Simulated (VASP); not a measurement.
OSZICAR of a VASP run on MgSe (relaxed from the rock salt structure, space group Fm-3m):

**OSZICAR**
```
       N       E                     dE             d eps       ncg     rms          rms(c)
DAV:   1     0.240144416302E+02    0.24014E+02   -0.36573E+03   592   0.799E+02
DAV:   2    -0.725665445659E+01   -0.31271E+02   -0.29576E+02   688   0.104E+02
DAV:   3    -0.824165600571E+01   -0.98500E+00   -0.98500E+00   648   0.249E+01
DAV:   4    -0.824534285494E+01   -0.36868E-02   -0.36868E-02   880   0.173E+00
DAV:   5    -0.824534674744E+01   -0.38925E-05   -0.38925E-05   704   0.421E-02    0.319E+00
DAV:   6    -0.802350284238E+01    0.22184E+00   -0.41636E-01   592   0.314E+00    0.206E+00
DAV:   7    -0.797977373707E+01    0.43729E-01   -0.19843E-01   680   0.225E+00    0.926E-01
DAV:   8    -0.797818009151E+01    0.15936E-02   -0.54910E-03   616   0.529E-01    0.181E-01
DAV:   9    -0.797816658700E+01    0.13505E-04   -0.69769E-05   800   0.708E-02    0.107E-01
DAV:  10    -0.797816748636E+01   -0.89936E-06   -0.58381E-05   672   0.412E-02    0.240E-02
DAV:  11    -0.797816592872E+01    0.15576E-05   -0.71584E-06   640   0.145E-02    0.454E-03
DAV:  12    -0.797816597158E+01   -0.42860E-07   -0.17593E-07   352   0.324E-03
   1 F= -.34989553E+01 E0= -.34989553E+01  d E =-.349896E+01
       N       E                     dE             d eps       ncg     rms          rms(c)
DAV:   1    -0.790668981518E+01    0.71476E-01   -0.14376E+01   752   0.255E+01    0.546E+00
DAV:   2    -0.738441196938E+01    0.52228E+00   -0.95813E-01   592   0.571E+00    0.174E+00
DAV:   3    -0.727712057337E+01    0.10729E+00   -0.45502E-01   584   0.373E+00    0.133E+00
DAV:   4    -0.727621030037E+01    0.91027E-03   -0.50837E-03   560   0.592E-01    0.412E-01
DAV:   5    -0.727569592192E+01    0.51438E-03   -0.23138E-03   688   0.289E-01    0.546E-02
DAV:   6    -0.727567555562E+01    0.20366E-04   -0.29625E-05   600   0.594E-02    0.407E-02
DAV:   7    -0.727567465383E+01    0.90180E-06   -0.21263E-06   616   0.911E-03
   2 F= -.34846194E+01 E0= -.34846194E+01  d E =0.143359E-01
       N       E                     dE             d eps       ncg     rms          rms(c)
DAV:   1    -0.788749150501E+01   -0.61182E+00   -0.35092E+00   680   0.115E+01    0.225E+00
DAV:   2    -0.775022769365E+01    0.13726E+00   -0.28323E-01   592   0.312E+00    0.847E-01
DAV:   3    -0.772434453925E+01    0.25883E-01   -0.12285E-01   568   0.189E+00    0.413E-01
DAV:   4    -0.772413720864E+01    0.20733E-03   -0.78022E-04   584   0.248E-01    0.295E-01
DAV:   5    -0.772396566131E+01    0.17155E-03   -0.29314E-04   712   0.143E-01    0.342E-02
DAV:   6    -0.772396293936E+01    0.27220E-05   -0.39009E-06   656   0.171E-02    0.219E-02
DAV:   7    -0.772396295033E+01   -0.10976E-07   -0.13746E-06   384   0.719E-03
   3 F= -.35930234E+01 E0= -.35930234E+01  d E =-.940681E-01
```

### Question
Which electronic solver shows in the log?

### Answer
It is blocked Davidson (ALGO = Normal, or the opening steps of other solvers). The INCAR had ALGO = Normal.

### Question
Can the final energy be trusted as converged?

### Answer
Yes, at these settings: self-consistency was reached, and so was the relaxation's stopping criterion. It stopped with EDIFF = 1E-6, NELM = 100, NSW = 40 and EDIFFG = -0.02 after 3 ionic steps (PBEsol GGA, plane waves, VASP's PBE PAW potentials (set 64)). Energy and stress use the plane-wave basis of the starting cell.

The structure was generated: MgSe was put into the rock salt type (Fm-3m), which need not be its known phase. This run relaxes it under an external pressure of 20 GPa, so F and E0 in the log are enthalpies, which include the pV term; the energy itself stands in the last DAV line of each step. Symmetry was kept, so distortions that lower it aren't found.
